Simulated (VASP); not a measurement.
Consider the following.

```
CELL_PARAMETERS angstrom
      4.45075     0.00000     0.00000
     -2.22538     3.85446     0.00000
      0.00000     0.00000     7.20540
ATOMIC_POSITIONS crystal
  Ca 0.00000 0.00000 0.00000
  Cd 0.33333 0.66667 0.63386
  Cd 0.66667 0.33333 0.36614
  As 0.33333 0.66667 0.23397
  As 0.66667 0.33333 0.76603
```

Computed with PBE GGA, VASP's PBE PAW potentials (set 64) (plane waves; VASP). Settings: 400 eV cut-off, Gaussian smearing of 0.050 eV, potentials Ca_sv Cd As.

**Question.** Give the energies of bands 17 to 25 at the high-symmetry points, in eV from the valence-band maximum.

**Answer.** 
```tsv
band	Γ	M	K	A	L	H
17	-4.94	-4.85	-4.33	-4.01	-4.80	-4.63
18	-1.27	-4.06	-4.33	-2.02	-4.74	-4.63
19	-1.27	-2.93	-3.71	-0.91	-2.20	-3.21
20	-0.26	-2.08	-2.33	-0.91	-2.11	-2.65
21	0.00	-2.05	-2.33	-0.56	-1.18	-1.45
22	0.00	-1.23	-1.86	-0.56	-1.01	-1.45
23	0.21	1.01	2.32	0.55	1.40	1.88
24	0.79	2.18	2.57	1.56	1.66	1.88
25	2.41	2.66	2.57	2.64	1.77	3.27
```

The gap is direct, 0.21 eV, from the valence maximum at Γ to the conduction minimum at Γ.

The structure comes from a computed database's CaCd2As2 entry (P-3m1); how it stands against other phases isn't given here. It was relaxed first.
